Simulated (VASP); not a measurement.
These are vdW-DF-cx, VASP's PBE PAW potentials (set 64) (plane waves; VASP) values and carry that method's errors.

The input files of a VASP run:

File KPOINTS:
```
k-points along high-symmetry lines
15
Line-mode
Reciprocal
  0.000000   0.000000   0.000000 ! GAMMA
  0.500000   0.000000   0.500000 ! X

  0.500000   0.000000   0.500000 ! X
  0.625000   0.250000   0.625000 ! U

  0.375000   0.375000   0.750000 ! K
  0.000000   0.000000   0.000000 ! GAMMA

  0.000000   0.000000   0.000000 ! GAMMA
  0.500000   0.500000   0.500000 ! L

  0.500000   0.500000   0.500000 ! L
  0.500000   0.250000   0.750000 ! W

  0.500000   0.250000   0.750000 ! W
  0.500000   0.000000   0.500000 ! X
```

### POSCAR
```
Sr
1
   -0.0000000000     2.9599106682     2.9599106682
    2.9599106682     0.0000000000     2.9599106682
    2.9599106682     2.9599106682     0.0000000000
Sr
1
Direct
  1.0000000000   0.0000000000   1.0000000000
```

INCAR:
```
SYSTEM = Sr
PREC = Accurate
ENCUT = 520
EDIFF = 1E-7
NELM = 100
ALGO = Normal
LREAL = .FALSE.
LASPH = .TRUE.
ISMEAR = 0
SIGMA = 0.05
GGA = CX
LUSE_VDW = .TRUE.
AGGAC = 0.0
LMAXMIX = 4
LWAVE = .FALSE.
LCHARG = .FALSE.
LORBIT = 11
ICHARG = 11
```

POTCAR, in this order: Sr_sv (PBE.64 set). Program: vasp_std. Read from the step before: CHGCAR.

The resulting files:

### OUTCAR
```
 ion  position               nearest neighbor table
   1  0.000  0.000  0.000-
  LATTYP: Found a face centered cubic cell.
 ALAT       =     5.9198213364
 Subroutine PRICEL returns:
 Original cell was already a primitive cell.
 Subroutine GETGRP returns: Found 48 space group operations
The static configuration has the point symmetry O_h .
The dynamic configuration has the point symmetry O_h .
 Subroutine INISYM returns: Found 48 space group operations
   k-points           NKPTS =     90   k-points in BZ     NKDIM =     90   number of bands    NBANDS=      9
   number of dos      NEDOS =    301   number of ions     NIONS =      1
   total plane-waves  NPLWV =  32768
   dimension x,y,z NGX =    32 NGY =   32 NGZ =   32
   dimension x,y,z NGXF=    64 NGYF=   64 NGZF=   64
   ions per type =               1
   PREC   = accura    normal or accurate (medium, high low for compatibility)
   ISTART =      0    job   : 0-new  1-cont  2-samecut
   ICHARG =     11    charge: 1-file 2-atom 10-const
   ISPIN  =      1    spin polarized calculation?
   LNONCOLLINEAR =      F non collinear calculations
   LSORBIT =      F    spin-orbit coupling
   INIWAV =      1    electr: 0-lowe 1-rand  2-diag
   ENCUT  =  520.0 eV  38.22 Ry    6.18 a.u.   7.78  7.78  7.78*2*pi/ulx,y,z
   NELM   =    100;   NELMIN=  2; NELMDL= -5     # of ELM steps
...
```

**OSZICAR**
```
       N       E                     dE             d eps       ncg     rms          rms(c)
DAV:   1     0.400597784392E+02    0.40060E+02   -0.49436E+03  1628   0.961E+02
DAV:   2     0.192955799969E+01   -0.38130E+02   -0.37696E+02  1763   0.163E+02
DAV:   3     0.353559442945E+00   -0.15760E+01   -0.15662E+01  2475   0.282E+01
DAV:   4     0.300991404807E+00   -0.52568E-01   -0.52520E-01  2315   0.436E+00
DAV:   5     0.300210286699E+00   -0.78112E-03   -0.78065E-03  2569   0.358E-01
DAV:   6     0.300205845850E+00   -0.44408E-05   -0.44408E-05  2318   0.252E-02
DAV:   7     0.300205824533E+00   -0.21317E-07   -0.21149E-07  2571   0.138E-03
   1 F= 0.30020582E+00 E0= 0.30187820E+00  d E =-.334476E-02
```

### OUTCAR
```
 val. band max:        1.7602261429   @ k =   0.5000   0.3571   0.6429

 cond. band min:       1.7744023425   @ k =   0.5000   0.3750   0.6250



 k-point     1 :       0.0000    0.0000    0.0000
  band No.  band energies     occupation
      1     -34.7235      2.00000
      2     -16.6103      2.00000
      3     -16.6103      2.00000
      4     -16.6103      2.00000
      5      -2.0130      2.00000
      6       4.1447      0.00000
      7       4.1447      0.00000
      8       4.1447      0.00000
      9       5.7053      0.00000

 k-point     2 :       0.0357    0.0000    0.0357
  band No.  band energies     occupation
      1     -34.7232      2.00000
      2     -16.6133      2.00000
      3     -16.6114      2.00000
      4     -16.6114      2.00000
      5      -1.9837      2.00000
      6       4.0977      0.00000
      7       4.1591      0.00000
      8       4.1591      0.00000
      9       5.6576      0.00000

 k-point     3 :       0.0714    0.0000    0.0714
  band No.  band energies     occupation
      1     -34.7223      2.00000
      2     -16.6224      2.00000
      3     -16.6147      2.00000
      4     -16.6147      2.00000
      5      -1.8966      2.00000
      6       3.9664      0.00000
      7       4.2022      0.00000
      8       4.2022      0.00000
      9       5.5072      0.00000

 k-point     4 :       0.1071    0.0000    0.1071
  band No.  band energies     occupation
      1     -34.7209      2.00000
      2     -16.6369      2.00000
      3     -16.6199      2.00000
      4     -16.6199      2.00000
      5      -1.7534      2.00000
      6       3.7740      0.00000
      7       4.2748      0.00000
      8       4.2748      0.00000
      9       5.2456      0.00000

 k-point     5 :       0.1429    0.0000    0.1429
  band No.  band energies     occupation
      1     -34.7189      2.00000
      2     -16.6560      2.00000
      3     -16.6269      2.00000
      4     -16.6269      2.00000
...
```

The density is held fixed in this step, so its total energy and stress have no physical meaning.

The crystal is elemental Sr in the fcc structure, a metal. The tiny gap between the printed band edges comes from the finite spacing of the k-points along the path and is no real band gap. It was relaxed first, which changed the volume by -8 %.
